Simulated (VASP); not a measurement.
# MgAsW in VASP: a series of runs, part 2 of 2

VASP 6.6.1. The steps go on from the part before.

## 3. Single point, PBE

Input file INCAR:

```
ALGO = Fast
EDIFF = 1E-7
ENCUT = 520
GGA = PE
ISIF = 2
ISMEAR = -1
LASPH = T
LCHARG = F
LREAL = F
LWAVE = F
NBANDS = 30
NELM = 100
PREC = Accurate
SIGMA = 0.05
```

Input file KPOINTS:

```
k-points
0
Gamma
  3 3 1
```

Input file POSCAR:

```
MgAsW
1.0
    4.4470620000      0.0000000000      0.0000000000
   -0.1146710000      4.4936080000      0.0000000000
    0.0000000000      0.0000000000     23.3220791400
W Mg As
2 2 2
Direct
    0.1520327859      0.3761476301      0.4002905120
    0.6116929142      0.8516130023      0.5330504594
    0.1269953269      0.8774850855      0.4602255629
    0.6570132112      0.3560837973      0.6016978982
    0.6066372967      0.3803286802      0.4668663087
    0.1124032843      0.8561220738      0.5989430838
```

Potentials or basis: VASP PAW PBE potentials, release 64 (W_sv, Mg, As).

Command:

```console
cat potpaw_PBE.64/W_sv/POTCAR potpaw_PBE.64/Mg/POTCAR potpaw_PBE.64/As/POTCAR > POTCAR
mpirun -np 1 vasp_std > vasp.out
```

OUTCAR:

```text
EDIFF = 1E-7
   ENCUT = 520
   GGA = PE
   ISIF = 2
   ISMEAR = -1
   LASPH = T
   LREAL = F
   NELM = 100
   PREC = Accurate

 ion  position               nearest neighbor table
   1  0.152  0.376  0.400-   5 2.55   3 2.64   3 2.66   5 2.88
   2  0.612  0.852  0.533-   5 2.62   6 2.70   6 2.71   3 2.75   4 2.75   4 2.78   5 2.83   3 2.85

   3  0.127  0.877  0.460-   1 2.64   1 2.66   2 2.75   2 2.85   5 3.07   5 3.13   5 3.18   6 3.24
                             5 3.28
   4  0.657  0.356  0.602-   2 2.75   2 2.78   6 2.99   6 3.06   5 3.15   6 3.26
   5  0.607  0.380  0.467-   1 2.55   2 2.62   2 2.83   1 2.88   3 3.07   3 3.13   4 3.15   3 3.18
                             3 3.28
   6  0.112  0.856  0.599-   2 2.70   2 2.71   4 2.99   4 3.06   3 3.24   4 3.26

  LATTYP: Found a simple monoclinic cell.
 ALAT       =     4.4470620000
 B/A-ratio  =     5.2443791294
 C/A-ratio  =     1.0107956419
 COS(beta)  =    -0.0255103875

  Lattice vectors:

 A1 = (   4.4470620000,   0.0000000000,   0.0000000000)
 A2 = (   0.0000000000,   0.0000000000, -23.3220791400)
 A3 = (  -0.1146710000,   4.4936080000,   0.0000000000)

Analysis of symmetry for initial positions (statically):
=====================================================================
 Subroutine PRICEL returns:
 Original cell was already a primitive cell.

 Routine SETGRP: Setting up the symmetry group for a
 simple monoclinic supercell.

 Subroutine GETGRP returns: Found  1 space group operations
 (whereof  1 operations were pure point group operations)
 out of a pool of  4 trial point group operations.

The static configuration has the point symmetry C_1 .

Analysis of symmetry for dynamics (positions and initial velocities):
=====================================================================
 Subroutine PRICEL returns:
 Original cell was already a primitive cell.

 Routine SETGRP: Setting up the symmetry group for a
 simple monoclinic supercell.

 Subroutine GETGRP returns: Found  1 space group operations
 (whereof  1 operations were pure point group operations)
 out of a pool of  4 trial point group operations.

The dynamic configuration has the point symmetry C_1 .

 Subroutine INISYM returns: Found  1 space group operations
 (whereof  1 operations are pure point group operations),
 and found     1 'primitive' translations

----------------------------------------------------------------------------------------

                                     Primitive cell

  volume of cell :     466.0533

  direct lattice vectors                    reciprocal lattice vectors
     4.447062000  0.000000000  0.000000000     0.224867564  0.005738326  0.000000000
    -0.114671000  4.493608000  0.000000000     0.000000000  0.222538326  0.000000000
     0.000000000  0.000000000 23.322079140     0.000000000  0.000000000  0.042877824

  length of vectors
     4.447062000  4.495070889 23.322079140     0.224940770  0.222538326  0.042877824

  position of ions in fractional coordinates (direct lattice)
     0.152032786  0.376147630  0.400290512
     0.611692914  0.851613002  0.533050459
[... 36 lines left out ...]
 ===========================================

 Found      5 irreducible k-points:

 Following reciprocal coordinates:
            Coordinates               Weight
  0.000000  0.000000  0.000000      1.000000
  0.333333  0.000000  0.000000      2.000000
  0.000000  0.333333  0.000000      2.000000
  0.333333  0.333333  0.000000      2.000000
 -0.333333  0.333333  0.000000      2.000000
   k-points           NKPTS =      5   k-points in BZ     NKDIM =      5   number of bands    NBANDS=     30
   number of dos      NEDOS =    301   number of ions     NIONS =      6
   total plane-waves  NPLWV = 233280
   dimension x,y,z NGX =    36 NGY =   36 NGZ =  180
   dimension x,y,z NGXF=    72 NGYF=   72 NGZF=  360
   ions per type =               2   2   2
   NGX,Y,Z   is equivalent  to a cutoff of  13.46, 13.31, 12.83 a.u.
   NGXF,Y,Z  is equivalent  to a cutoff of  26.92, 26.63, 25.66 a.u.
 SYSTEM =  unknown system
   PREC   = accura    normal or accurate (medium, high low for compatibility)
   ISTART =      0    job   : 0-new  1-cont  2-samecut
   ICHARG =      2    charge: 1-file 2-atom 10-const
   ISPIN  =      1    spin polarized calculation?
   LNONCOLLINEAR =      F non collinear calculations
   LSORBIT =      F    spin-orbit coupling
   LASPH  =      T    aspherical Exc in radial PAW
   ENCUT  =  520.0 eV  38.22 Ry    6.18 a.u.   8.27  8.36 43.36*2*pi/ulx,y,z
   NELM   =    100;   NELMIN=  2; NELMDL= -5     # of ELM steps
   EDIFF  = 0.1E-06   stopping-criterion for ELM
   LREAL  =      F    real-space projection
   EDIFFG = 0.1E-05   stopping-criterion for IOM
   NSW    =      0    number of steps for IOM
   IBRION =     -1    ionic relax: 0-MD 1-quasi-New 2-CG
   NFREE  =      0    steps in history (QN), initial steepest desc. (CG)
   ISIF   =      2    stress and relaxation
   ISYM   =      2    0-nonsym 1-usesym 2-fastsym
   POTIM  = 0.5000    time-step for ionic-motion
   TEBEG  =    0.0;   TEEND  =   0.0 temperature during run
   PSTRESS=    0.0 pullay stress
   NELECT =      42.0000    total number of electrons
   NUPDOWN=      -1.0000    fix difference up-down
   EMIN   =  10.00;   EMAX   =-10.00  energy-range for DOS
   EFERMI =   0.00;   METHOD = LEGACY
   ISMEAR =    -1;   SIGMA  =   0.05  broadening in eV -4-tet -1-fermi 0-gaus
   EFERMI_NEDOS =   21; number of points for ismear=-14 and -15
   IALGO  =     68    algorithm
   IMIX   =      4    mixing-type and parameters
     AMIX     =   0.40;   BMIX     =  1.00
     AMIX_MAG =   1.60;   BMIX_MAG =  1.00
  volume/ion in A,a.u.               =      77.68       524.18
  Fermi-wavevector in a.u.,A,eV,Ry     =   0.733972  1.387006  7.329657  0.538715
  Thomas-Fermi vector in A             =   1.826811
   LORBIT       =      0    0 simple, 1 ext, 2 COOP (PROOUT), +10 PAW based schemes
   GGA     = PE    functional components
   LHFCALC =     F    Hartree Fock is set to
   AEXX    =    0.0000 exact exchange contribution
   IVDW    =     0    specifies the selected vdW correction
   LEPSILON=     F    determine dielectric tensor
   LRPA    =     F    only Hartree local field effects (RPA)
 non-spin polarized calculation
 RMM-DIIS sequential band-by-band and
  energy-cutoff  :      520.00
  volume of cell :      466.05
 maximum number of plane-waves:     12589
 NGX is ok and might be reduce to    36
   NGX = 17   NGY = 17   NGZ = 87

 number of electron      42.0000005 magnetization

 Free energy of the ion-electron system (eV)
  ---------------------------------------------------
  ext. energy  EPLUGINS =         0.00000000
  ---------------------------------------------------
  free energy    TOTEN  =       -29.99082669 eV

  energy without entropy =      -29.86529493  energy(sigma->0) =      -29.92806081

 E-fermi :  -1.2322     XC(G=0):  -3.5583

 val. band max:       -1.2358238492   @ k =   0.0000   0.3333   0.0000
 cond. band min:      -1.2189838139   @ k =   0.3333   0.3333   0.0000
 fundamental gap:      0.0168400352
 Fermi energy:        -1.2322004273

 k-point     1 :       0.0000    0.0000    0.0000
  band No.  band energies     occupation
      1     -75.0626      2.00000
      2     -75.0030      2.00000
      3     -39.3363      2.00000
      4     -39.3072      2.00000
      5     -39.3010      2.00000
      6     -39.2606      2.00000
[... 154 lines left out ...]
     29       1.5375      0.00000
     30       2.5634      0.00000

------------------------ aborting loop because EDIFF is reached ----------------------------------------

  FORCE on cell =-STRESS in cart. coord.  units (eV):
  Direction    XX          YY          ZZ          XY          YZ          ZX
  --------------------------------------------------------------------------------------
  -------------------------------------------------------------------------------------
  Total      -11.7934902     -1.6964807     -3.9856163     -0.1736807      0.1652032      0.6728124
  in kB      -40.5431323     -5.8320852    -13.7015731     -0.5970717      0.5679283      2.3129642
  external PRESSURE =     -20.0255969 kB  Pullay stress =       0.0000000 kB

 VOLUME and BASIS-vectors are now :
 -----------------------------------------------------------------------------
  energy-cutoff  :      520.00
  volume of cell :      466.05
      direct lattice vectors                 reciprocal lattice vectors
     4.447062000  0.000000000  0.000000000     0.224867564  0.005738326  0.000000000
    -0.114671000  4.493608000  0.000000000     0.000000000  0.222538326  0.000000000
     0.000000000  0.000000000 23.322079140     0.000000000  0.000000000  0.042877824

 POSITION                                       TOTAL-FORCE (eV/Angst)
 -----------------------------------------------------------------------------------
      0.63297      1.69026      9.33561        -0.111049      0.101719      1.094669
      2.62258      3.82682     12.43184         0.163823      0.207910      1.177175
      0.46413      3.94307     10.73342        -0.425117      0.079255     -0.162671
      2.88095      1.60010     14.03285         0.084475     -0.051076     -0.039441
      2.65414      1.70905     10.88829         0.315214     -0.394618     -0.777794
      0.40169      3.84708     13.96860        -0.027346      0.056810     -1.291937
 -----------------------------------------------------------------------------------
    total drift:                                0.000114      0.000052      0.000052

  FREE ENERGIE OF THE ION-ELECTRON SYSTEM (eV)
  ---------------------------------------------------
  free  energy   TOTEN  =       -29.9908266941 eV

  energy  without entropy=      -29.8652949256  energy(sigma->0) =      -29.92806081
```

It took 1.8 min on 1 thread of Intel Xeon 6975P-C (Granite Rapids), shared host; peak memory 0.55 GiB.

Results:

| Property | Result |
| --- | --- |
| Free energy | -29.9908 eV |
| Largest force | 1.293 eV/Å |
| Band gap on the k mesh | none (metal or under the smearing width) |

Forces on the atoms (eV/Å):
```
W   -0.111  0.102  1.095
W    0.164  0.208  1.177
Mg  -0.425  0.079 -0.163
Mg   0.084 -0.051 -0.039
As   0.315 -0.395 -0.778
As  -0.027  0.057 -1.292
```

Levels at points of the mesh, in eV from the Fermi level:
| k point | band 18 | band 19 | band 20 | band 21 | band 22 | band 23 | band 24 | band 25 |
| --- | --- | --- | --- | --- | --- | --- | --- | --- |
| (0.00, 0.00, 0.00) | -0.92 | -0.68 | -0.22 | -0.13 | 0.21 | 0.44 | 0.65 | 0.93 |

Caveat: the k mesh is coarse (spacing up to 0.47 Å⁻¹), so the values aren't converged. Spin-orbit coupling is left out, which matters for the levels of W.
